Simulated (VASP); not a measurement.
# B2Pt3 (Pm-3m) in VASP: single point with PBE

Aim: the single point of B2Pt3 with PBE.

Everything below comes from runs of VASP 6.6.1. Logs are shortened: lines on timing, memory, paths and dates and some standing lists are left out, and cuts for length are marked.

**1. The cell of the first run**

Symmetry: Pm-3m, No. 221, cubic system. The conventional cell has a = 4.152 Å, b = 4.152 Å, c = 4.152 Å, α = 90.00°, β = 90.00°, γ = 90.00°. B (site symmetry m-3m) has 6 Pt at 2.08 Å within 2.7 Å. B (site symmetry m-3m) has 12 Pt at 2.94 Å and 8 B at 3.60 Å within 3.9 Å. Within 2.7 Å of Pt (site symmetry 4/mmm) lie 2 B at 2.08 Å.

The cell was generated, and may not be a known phase.

**2. Single point, PBE**

INCAR

```
PREC     = Accurate       # precision mode
ENCUT    = 500            # plane-wave cutoff, eV
EDIFF    = 1E-6           # SCF threshold, eV
ISMEAR   = 0              # smearing method
SIGMA    = 0.1            # smearing width, eV
LREAL    = False          # projectors in reciprocal space
LASPH    = True           # aspherical terms in the spheres
NELM     = 120            # most SCF steps
ALGO     = Normal         # electronic algorithm
ISIF     = 2              # what is computed and relaxed
LWAVE    = False          # write WAVECAR
LCHARG   = True           # write CHGCAR
GGA      = PE             # functional
LELF     = True           # ELF
LVHAR    = True         
NBANDS   = 26             # bands
GGA_COMPAT= False
```

KPOINTS

```
Automatic mesh
0
Gamma
  4 4 4
```

POSCAR

```
B2Pt3
1.0
    4.1516743716      0.0000000000      0.0000000000
    0.0000000000      4.1516743716      0.0000000000
    0.0000000000      0.0000000000      4.1516743716
B Pt
2 3
Direct
    0.0000000000      0.0000000000      0.0000000000
    0.5000000000      0.5000000000      0.5000000000
    0.5000000000      0.0000000000      0.0000000000
    0.0000000000      0.5000000000      0.0000000000
    0.0000000000      0.0000000000      0.5000000000
```

Potentials or basis: VASP PAW PBE potentials, release 64 (B, Pt).

Launch:

```bash
> cat potpaw_PBE.64/B/POTCAR potpaw_PBE.64/Pt/POTCAR > POTCAR
> mpirun -np 1 vasp_std > vasp.out
```

OUTCAR:

```text
PREC = Accurate
   ENCUT = 500
   EDIFF = 1E-6
   ISMEAR = 0
   LREAL = False
   LASPH = True
   NELM = 120
   ISIF = 2
   GGA = PE

 ion  position               nearest neighbor table
   1  0.000  0.000  0.000-   3 2.08   4 2.08   5 2.08   5 2.08   4 2.08   3 2.08
   2  0.500  0.500  0.500-
   3  0.500  0.000  0.000-   1 2.08   1 2.08   5 2.94   5 2.94   4 2.94   4 2.94   4 2.94   5 2.94
                             5 2.94   4 2.94
   4  0.000  0.500  0.000-   1 2.08   1 2.08   5 2.94   5 2.94   3 2.94   3 2.94   5 2.94   5 2.94
                             3 2.94   3 2.94
   5  0.000  0.000  0.500-   1 2.08   1 2.08   4 2.94   3 2.94   3 2.94   4 2.94   4 2.94   4 2.94
                             3 2.94   3 2.94

  LATTYP: Found a simple cubic cell.
 ALAT       =     4.1516743716

  Lattice vectors:

 A1 = (   4.1516743716,   0.0000000000,   0.0000000000)
 A2 = (   0.0000000000,   4.1516743716,   0.0000000000)
 A3 = (   0.0000000000,   0.0000000000,   4.1516743716)

Analysis of symmetry for initial positions (statically):
=====================================================================
 Subroutine PRICEL returns:
 Original cell was already a primitive cell.

 Routine SETGRP: Setting up the symmetry group for a
 simple cubic supercell.

 Subroutine GETGRP returns: Found 48 space group operations
 (whereof 48 operations were pure point group operations)
 out of a pool of 48 trial point group operations.

The static configuration has the point symmetry O_h .

Analysis of symmetry for dynamics (positions and initial velocities):
=====================================================================
 Subroutine PRICEL returns:
 Original cell was already a primitive cell.

 Routine SETGRP: Setting up the symmetry group for a
 simple cubic supercell.

 Subroutine GETGRP returns: Found 48 space group operations
 (whereof 48 operations were pure point group operations)
 out of a pool of 48 trial point group operations.

The dynamic configuration has the point symmetry O_h .

 Subroutine INISYM returns: Found 48 space group operations
 (whereof 48 operations are pure point group operations),
 and found     1 'primitive' translations

----------------------------------------------------------------------------------------

                                     Primitive cell

  volume of cell :      71.5599

  direct lattice vectors                    reciprocal lattice vectors
     4.151674372  0.000000000  0.000000000     0.240866675  0.000000000  0.000000000
     0.000000000  4.151674372  0.000000000     0.000000000  0.240866675  0.000000000
     0.000000000  0.000000000  4.151674372     0.000000000  0.000000000  0.240866675

  length of vectors
     4.151674372  4.151674372  4.151674372     0.240866675  0.240866675  0.240866675

  position of ions in fractional coordinates (direct lattice)
     0.000000000  0.000000000  0.000000000
     0.500000000  0.500000000  0.500000000
     0.500000000  0.000000000  0.000000000
     0.000000000  0.500000000  0.000000000
     0.000000000  0.000000000  0.500000000

  ion indices of the primitive-cell ions
   primitive index   ion index
                 1           1
                 2           2
                 3           3
                 4           4
                 5           5

----------------------------------------------------------------------------------------

 KPOINTS: Automatic mesh

Automatic generation of k-mesh.
 Grid dimensions read from file:
 generate k-points for:    4    4    4

 Generating k-lattice:

  Cartesian coordinates                     Fractional coordinates (reciprocal lattice)
     0.060216669  0.000000000  0.000000000     0.250000000  0.000000000  0.000000000
     0.000000000  0.060216669  0.000000000     0.000000000  0.250000000  0.000000000
     0.000000000  0.000000000  0.060216669     0.000000000  0.000000000  0.250000000

  Length of vectors
     0.060216669  0.060216669  0.060216669

  Shift w.r.t. Gamma in fractional coordinates (k-lattice)
     0.000000000  0.000000000  0.000000000

 Subroutine IBZKPT returns following result:
 ===========================================

 Found     10 irreducible k-points:

 Following reciprocal coordinates:
            Coordinates               Weight
  0.000000  0.000000  0.000000      1.000000
  0.250000  0.000000  0.000000      6.000000
  0.500000  0.000000  0.000000      3.000000
  0.250000  0.250000  0.000000     12.000000
  0.500000  0.250000  0.000000     12.000000
  0.500000  0.500000  0.000000      3.000000
  0.250000  0.250000  0.250000      8.000000
  0.500000  0.250000  0.250000     12.000000
  0.500000  0.500000  0.250000      6.000000
  0.500000  0.500000  0.500000      1.000000
   k-points           NKPTS =     10   k-points in BZ     NKDIM =     10   number of bands    NBANDS=     26
   number of dos      NEDOS =    301   number of ions     NIONS =      5
   total plane-waves  NPLWV =  27000
   dimension x,y,z NGX =    30 NGY =   30 NGZ =   30
   dimension x,y,z NGXF=    60 NGYF=   60 NGZF=   60
   ions per type =               2   3
   NGX,Y,Z   is equivalent  to a cutoff of  12.01, 12.01, 12.01 a.u.
   NGXF,Y,Z  is equivalent  to a cutoff of  24.03, 24.03, 24.03 a.u.
 SYSTEM =  unknown system
   PREC   = accura    normal or accurate (medium, high low for compatibility)
   ISTART =      0    job   : 0-new  1-cont  2-samecut
   ICHARG =      2    charge: 1-file 2-atom 10-const
   ISPIN  =      1    spin polarized calculation?
   LNONCOLLINEAR =      F non collinear calculations
   LSORBIT =      F    spin-orbit coupling
   LASPH  =      T    aspherical Exc in radial PAW
   ENCUT  =  500.0 eV  36.75 Ry    6.06 a.u.   7.57  7.57  7.57*2*pi/ulx,y,z
   NELM   =    120;   NELMIN=  2; NELMDL= -5     # of ELM steps
   EDIFF  = 0.1E-05   stopping-criterion for ELM
   LREAL  =      F    real-space projection
   EDIFFG = 0.1E-04   stopping-criterion for IOM
   NSW    =      0    number of steps for IOM
   IBRION =     -1    ionic relax: 0-MD 1-quasi-New 2-CG
   NFREE  =      0    steps in history (QN), initial steepest desc. (CG)
   ISIF   =      2    stress and relaxation
   ISYM   =      2    0-nonsym 1-usesym 2-fastsym
   POTIM  = 0.5000    time-step for ionic-motion
   TEBEG  =    0.0;   TEEND  =   0.0 temperature during run
   PSTRESS=    0.0 pullay stress
   NELECT =      36.0000    total number of electrons
   NUPDOWN=      -1.0000    fix difference up-down
   EMIN   =  10.00;   EMAX   =-10.00  energy-range for DOS
   EFERMI =   0.00;   METHOD = LEGACY
   ISMEAR =     0;   SIGMA  =   0.10  broadening in eV -4-tet -1-fermi 0-gaus
   EFERMI_NEDOS =   21; number of points for ismear=-14 and -15
   IALGO  =     38    algorithm
   IMIX   =      4    mixing-type and parameters
     AMIX     =   0.40;   BMIX     =  1.00
     AMIX_MAG =   1.60;   BMIX_MAG =  1.00
  volume/ion in A,a.u.               =      14.31        96.58
  Fermi-wavevector in a.u.,A,eV,Ry     =   1.302024  2.460469 23.065507  1.695267
  Thomas-Fermi vector in A             =   2.433119
   LORBIT       =      0    0 simple, 1 ext, 2 COOP (PROOUT), +10 PAW based schemes
   GGA     = PE    functional components
   LHFCALC =     F    Hartree Fock is set to
   AEXX    =    0.0000 exact exchange contribution
   IVDW    =     0    specifies the selected vdW correction
   LEPSILON=     F    determine dielectric tensor
   LRPA    =     F    only Hartree local field effects (RPA)
 non-spin polarized calculation
 Gauss-broadening in eV      SIGMA  =   0.10
  energy-cutoff  :      500.00
  volume of cell :       71.56
 maximum number of plane-waves:      1856
   NGX = 15   NGY = 15   NGZ = 15

 number of electron      36.0000003 magnetization

 Free energy of the ion-electron system (eV)
  ---------------------------------------------------
  ext. energy  EPLUGINS =         0.00000000
  ---------------------------------------------------
  free energy    TOTEN  =       -27.69113836 eV

  energy without entropy =      -27.64408539  energy(sigma->0) =      -27.66761188

 E-fermi :   7.9462     XC(G=0): -12.0274

 val. band max:        7.9460902745   @ k =   0.5000   0.0000   0.0000
 cond. band min:       7.9496484595   @ k =   0.2500   0.2500   0.0000
 fundamental gap:      0.0035581850
 Fermi energy:         7.9462036784

 k-point     1 :       0.0000    0.0000    0.0000
  band No.  band energies     occupation
      1      -4.4585      2.00000
      2      -0.3542      2.00000
      3       2.4099      2.00000
      4       2.4099      2.00000
      5       2.4099      2.00000
      6       3.3517      2.00000
[... 18 lines left out ...]
     25      12.9802      0.00000
     26      18.6806      0.00000

 k-point     2 :       0.2500    0.0000    0.0000
  band No.  band energies     occupation
      1      -3.9486      2.00000
      2       0.0315      2.00000
      3       2.4863      2.00000
      4       2.5154      2.00000
      5       2.5966      2.00000
      6       2.5966      2.00000
[... 18 lines left out ...]
     25      14.7269      0.00000
     26      16.9069      0.00000

 k-point     3 :       0.5000    0.0000    0.0000
  band No.  band energies     occupation
      1      -3.1801      2.00000
      2       0.0879      2.00000
      3       1.6817      2.00000
      4       2.2050      2.00000
      5       2.6334      2.00000
      6       3.0522      2.00000
[... 166 lines left out ...]
 k-point     9 :       0.5000    0.5000    0.2500
  band No.  band energies     occupation
      1      -1.2076      2.00000
      2      -0.1887      2.00000
      3      -0.1887      2.00000
      4       1.0228      2.00000
      5       1.5412      2.00000
      6       3.8678      2.00000
[... 18 lines left out ...]
     25      15.9553      0.00000
     26      15.9553      0.00000

 k-point    10 :       0.5000    0.5000    0.5000
  band No.  band energies     occupation
      1      -0.4232      2.00000
      2      -0.4232      2.00000
      3      -0.4232      2.00000
      4       0.6799      2.00000
      5       0.7757      2.00000
      6       4.3391      2.00000
[... 18 lines left out ...]
     25      15.5354      0.00000
     26      15.5354      0.00000

------------------------ aborting loop because EDIFF is reached ----------------------------------------

  FORCE on cell =-STRESS in cart. coord.  units (eV):
  Direction    XX          YY          ZZ          XY          YZ          ZX
  --------------------------------------------------------------------------------------
  -------------------------------------------------------------------------------------
  Total        0.0164919      0.0164919      0.0164919     -0.0000000      0.0000000     -0.0000000
  in kB        0.3692417      0.3692417      0.3692417     -0.0000000      0.0000000     -0.0000000
  external PRESSURE =       0.3692417 kB  Pullay stress =       0.0000000 kB

 VOLUME and BASIS-vectors are now :
 -----------------------------------------------------------------------------
  energy-cutoff  :      500.00
  volume of cell :       71.56
      direct lattice vectors                 reciprocal lattice vectors
     4.151674372  0.000000000  0.000000000     0.240866675  0.000000000  0.000000000
     0.000000000  4.151674372  0.000000000     0.000000000  0.240866675  0.000000000
     0.000000000  0.000000000  4.151674372     0.000000000  0.000000000  0.240866675

 POSITION                                       TOTAL-FORCE (eV/Angst)
 -----------------------------------------------------------------------------------
      0.00000      0.00000      0.00000         0.000000      0.000000      0.000000
      2.07584      2.07584      2.07584         0.000000      0.000000      0.000000
      2.07584      0.00000      0.00000         0.000000      0.000000      0.000000
      0.00000      2.07584      0.00000         0.000000      0.000000      0.000000
      0.00000      0.00000      2.07584         0.000000      0.000000      0.000000
 -----------------------------------------------------------------------------------
    total drift:                                0.000000     -0.000000      0.000000

  FREE ENERGIE OF THE ION-ELECTRON SYSTEM (eV)
  ---------------------------------------------------
  free  energy   TOTEN  =       -27.6911383648 eV

  energy  without entropy=      -27.6440853900  energy(sigma->0) =      -27.66761188
```

Run time: 13 s. Hardware: 1 thread of Intel Xeon 8481C, shared host; peak memory 0.17 GiB.

Results:

* Free energy: -27.6911 eV
* Pressure: 0.0 GPa
* Band gap on the k mesh: zero (bands 18 and 19 overlap by 0.84 eV)

Caveat: the k points lie up to 0.38 Å⁻¹ apart, too coarse for converged energies and pressures of a metal; spin-orbit coupling is left out, which moves the levels of the heavy elements.
